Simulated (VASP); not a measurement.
# AlN (P6_3mc) in VASP: single point with PBE0

Aim: the single point of AlN with PBE0.

Program: VASP 6.6.1. These are calculated values, not measurements. Logs are shortened: lines on timing, memory, paths and dates and some standing lists are left out, and cuts for length are marked.

### Step 1. The cell of the first run

It takes space group P6_3mc (No. 186, hexagonal). Conventional cell: a = 3.120 Å, b = 3.120 Å, c = 10.110 Å, α = 90.00°, β = 90.00°, γ = 120.00°. Within 2.5 Å of Al (site symmetry 3m) lie 4 N at 1.90 to 1.92 Å. Within 2.5 Å of Al (site symmetry 3m) lie 4 N at 1.90 to 1.91 Å. Within 2.5 Å of N (site symmetry 3m) lie 4 Al at 1.91 to 1.92 Å. N (site symmetry 3m) has 4 Al at 1.90 Å within 2.5 Å.

### Step 2. Single point, PBE0

File POSCAR:

```
AlN
1.0
    3.1202290047      0.0000000000      0.0000000000
   -1.5601145023      2.7021975837      0.0000000000
    0.0000000000      0.0000000000     10.1102215084
Al N
4 4
Direct
    0.0000000000      0.0000000000     -0.0012500118
    0.3333333333      0.6666666667      0.2498254965
    0.0000000000      0.0000000000      0.4987499882
    0.6666666667      0.3333333333      0.7498254965
    0.0000000000      0.0000000000      0.1882176634
    0.3333333333      0.6666666667      0.4382068519
    0.0000000000      0.0000000000      0.6882176634
    0.6666666667      0.3333333333      0.9382068519
```

File INCAR.step1:

```
SYSTEM = AlN
ALGO = Normal
EDIFF = 1E-5
ENCUT = 520
GGA = PE
ISIF = 2
ISMEAR = 0
KPAR = 2
LASPH = .True.
LREAL = .False.
LWAVE = .True.
NBANDS = 26
NELM = 60
PREC = Accurate
SIGMA = 0.01
```

File INCAR.step2:

```
SYSTEM = AlN
AEXX = 0.25
ALGO = Normal
EDIFF = 1E-6
ENCUT = 520
GGA = PE
ISIF = 2
ISMEAR = 0
ISTART = 1
KPAR = 2
LASPH = .True.
LCHARG = .True.
LHFCALC = .True.
LREAL = .False.
LVHAR = .True.
LWAVE = .False.
NBANDS = 26
NELM = 60
PREC = Accurate
PRECFOCK = Fast
SIGMA = 0.01
```

File KPOINTS:

```
k-points
0
Gamma
  6 6 2
  0 0 0
```

Potentials or basis: VASP PAW PBE potentials, release 64 (Al, N).

Started as:

```sh
> cat potpaw_PBE.64/Al/POTCAR potpaw_PBE.64/N/POTCAR > POTCAR
> cp INCAR.step1 INCAR
> mpirun -np 2 vasp_std > vasp.out
> cp INCAR.step2 INCAR
> mpirun -np 2 vasp_std > vasp.out
```

OUTCAR:

```text
SYSTEM = AlN
   AEXX = 0.25
   EDIFF = 1E-6
   ENCUT = 520
   GGA = PE
   ISIF = 2
   ISMEAR = 0
   ISTART = 1
   LASPH = .True.
   LHFCALC = .True.
   LREAL = .False.
   NELM = 60
   PREC = Accurate
   PRECFOCK = Fast

 ion  position               nearest neighbor table
   1  0.000  0.000  0.999-   8 1.90   8 1.90   8 1.90   5 1.92   4 3.09   4 3.09   4 3.09   2 3.11
                             2 3.11   2 3.11
   2  0.333  0.667  0.250-   6 1.90   5 1.91   5 1.91   5 1.91   3 3.09   3 3.09   3 3.09   1 3.11
                             1 3.11   1 3.11
   3  0.000  0.000  0.499-   6 1.90   6 1.90   6 1.90   7 1.92   2 3.09   2 3.09   2 3.09   4 3.11
                             4 3.11   4 3.11
   4  0.667  0.333  0.750-   8 1.90   7 1.91   7 1.91   7 1.91   1 3.09   1 3.09   1 3.09   3 3.11
                             3 3.11   3 3.11
   5  0.000  0.000  0.188-   2 1.91   2 1.91   2 1.91   1 1.92
   6  0.333  0.667  0.438-   3 1.90   3 1.90   3 1.90   2 1.90
   7  0.000  0.000  0.688-   4 1.91   4 1.91   4 1.91   3 1.92
   8  0.667  0.333  0.938-   1 1.90   1 1.90   1 1.90   4 1.90

  LATTYP: Found a hexagonal cell.
 ALAT       =     3.1202290047
 C/A-ratio  =     3.2402177831

  Lattice vectors:

 A1 = (   3.1202290047,   0.0000000000,   0.0000000000)
 A2 = (  -1.5601145023,   2.7021975837,   0.0000000000)
 A3 = (   0.0000000000,   0.0000000000,  10.1102215084)

Analysis of symmetry for initial positions (statically):
=====================================================================
 Subroutine PRICEL returns:
 Original cell was already a primitive cell.

 Routine SETGRP: Setting up the symmetry group for a
 hexagonal supercell.

 Subroutine GETGRP returns: Found 12 space group operations
 (whereof  6 operations were pure point group operations)
 out of a pool of 24 trial point group operations.

The static configuration has the point symmetry C_3v.
 The point group associated with its full space group is C_6v.

Analysis of symmetry for dynamics (positions and initial velocities):
=====================================================================
 Subroutine PRICEL returns:
 Original cell was already a primitive cell.

 Routine SETGRP: Setting up the symmetry group for a
 hexagonal supercell.

 Subroutine GETGRP returns: Found 12 space group operations
 (whereof  6 operations were pure point group operations)
 out of a pool of 24 trial point group operations.

[... 115 lines left out ...]
   EMIN   =  10.00;   EMAX   =-10.00  energy-range for DOS
   EFERMI =   0.00;   METHOD = LEGACY
   ISMEAR =     0;   SIGMA  =   0.01  broadening in eV -4-tet -1-fermi 0-gaus
   EFERMI_NEDOS =   21; number of points for ismear=-14 and -15
   IALGO  =     38    algorithm
   IMIX   =      1    mixing-type and parameters
     AMIX     =   0.40;   BMIX     =  1.00
     AMIX_MAG =   1.60;   BMIX_MAG =  1.00
  volume/ion in A,a.u.               =      10.66        71.91
  Fermi-wavevector in a.u.,A,eV,Ry     =   1.180964  2.231699 18.975726  1.394677
  Thomas-Fermi vector in A             =   2.317247
   LORBIT       =      0    0 simple, 1 ext, 2 COOP (PROOUT), +10 PAW based schemes
   GGA     = PE    functional components
   LHFCALC =     T    Hartree Fock is set to
   PRECFOCK=fast      Normal, Fast or Accurate (Low or Medium for compatibility)
   ENCUT4O =  -1.0   cutoff for four orbital integrals eV
   NKREDX  =     1    reduce k-point grid by
   NKREDY  =     1    reduce k-point grid by
   NKREDZ  =     1    reduce k-point grid by
   AEXX    =    0.2500 exact exchange contribution
   HFSCREEN=    0.0000 screening length (either q_TF or 0.3 A-1)
   HFSCREENC=   0.0000 screening length for correlation (either q_TF or 0.3 A-1)
   ENCUTFOCK=  -1.0 apply spherical cutoff to Coloumb kernel
   IVDW    =     0    specifies the selected vdW correction
   LEPSILON=     F    determine dielectric tensor
   LRPA    =     F    only Hartree local field effects (RPA)
 non-spin polarized calculation
 Gauss-broadening in eV      SIGMA  =   0.01
  energy-cutoff  :      520.00
  volume of cell :       85.24
 maximum number of plane-waves:      2316
 NGX is ok and might be reduce to    24
  NGX = 14; NGY = 14; NGZ = 48

 number of electron      31.9999997 magnetization

 Free energy of the ion-electron system (eV)
  ---------------------------------------------------
  ext. energy  EPLUGINS =         0.00000000
  ---------------------------------------------------
  free energy    TOTEN  =       -73.34199794 eV

  energy without entropy =      -73.34199794  energy(sigma->0) =      -73.34199794

 E-fermi :   4.6351     XC(G=0):  -8.5306

 val. band max:        4.5502289148   @ k =   0.0000   0.0000   0.0000
 cond. band min:      10.5641856709   @ k =   0.5000   0.0000   0.0000
 fundamental gap:      6.0139567561
 Fermi energy:         4.6351331866

 k-point     1 :       0.0000    0.0000    0.0000
  band No.  band energies     occupation
      1     -11.9311      2.00000
      2     -11.0455      2.00000
      3     -11.0087      2.00000
      4      -9.7669      2.00000
      5      -1.8122      2.00000
      6       0.9800      2.00000
[... 395 lines left out ...]
     25      18.9036      0.00000
     26      18.9038      0.00000

------------------------ aborting loop because EDIFF is reached ----------------------------------------

  FORCE on cell =-STRESS in cart. coord.  units (eV):
  Direction    XX          YY          ZZ          XY          YZ          ZX
  --------------------------------------------------------------------------------------
  -------------------------------------------------------------------------------------
  Total       -2.8421370     -2.8421370     -2.8518391     -0.0000000     -0.0000000      0.0000000
  in kB      -53.4184591    -53.4184591    -53.6008109     -0.0000000     -0.0000000      0.0000000
  external PRESSURE =     -53.4792430 kB  Pullay stress =       0.0000000 kB

 VOLUME and BASIS-vectors are now :
 -----------------------------------------------------------------------------
  energy-cutoff  :      520.00
  volume of cell :       85.24
      direct lattice vectors                 reciprocal lattice vectors
     3.120229005  0.000000000  0.000000000     0.320489297  0.185034582  0.000000000
    -1.560114502  2.702197584  0.000000000     0.000000000  0.370069164  0.000000000
     0.000000000  0.000000000 10.110221508     0.000000000  0.000000000  0.098909801

 POSITION                                       TOTAL-FORCE (eV/Angst)
 -----------------------------------------------------------------------------------
      0.00000      0.00000     10.09758        -0.000000      0.000000     -0.005098
     -0.00000      1.80147      2.52579        -0.000000      0.000000      0.007193
      0.00000      0.00000      5.04247         0.000000     -0.000000     -0.005098
      1.56011      0.90073      7.58090        -0.000000     -0.000000      0.007193
      0.00000      0.00000      1.90292        -0.000000      0.000000      0.000875
     -0.00000      1.80147      4.43037        -0.000000      0.000000     -0.002970
      0.00000      0.00000      6.95803         0.000000     -0.000000      0.000875
      1.56011      0.90073      9.48548         0.000000     -0.000000     -0.002970
 -----------------------------------------------------------------------------------
    total drift:                               -0.000000      0.000000      0.001281

  FREE ENERGIE OF THE ION-ELECTRON SYSTEM (eV)
  ---------------------------------------------------
  free  energy   TOTEN  =       -73.3419979431 eV

  energy  without entropy=      -73.3419979431  energy(sigma->0) =      -73.34199794
```

It took 16 min on 2 MPI ranks of AMD EPYC 7R43 (Zen 3), shared host; peak memory 0.19 GiB.

What came out:

```yaml
Free_energy: -73.3420 eV
Pressure: -5.3 GPa
Largest_force: 0.007 eV/Å
Band_gap_on_the_k_mesh: 6.01 eV (least direct gap 6.08 eV)
```

Forces in eV/Å, atoms in the order of the input:
```
Al   0.000  0.000 -0.005
Al   0.000  0.000  0.007
Al   0.000  0.000 -0.005
Al   0.000  0.000  0.007
N    0.000  0.000  0.001
N    0.000  0.000 -0.003
N    0.000  0.000  0.001
N    0.000  0.000 -0.003
```

Caveat: the cell stands under tension; the PAW data sets were made with another functional, which shifts forces and pressure a little. A k mesh can miss the band edges.
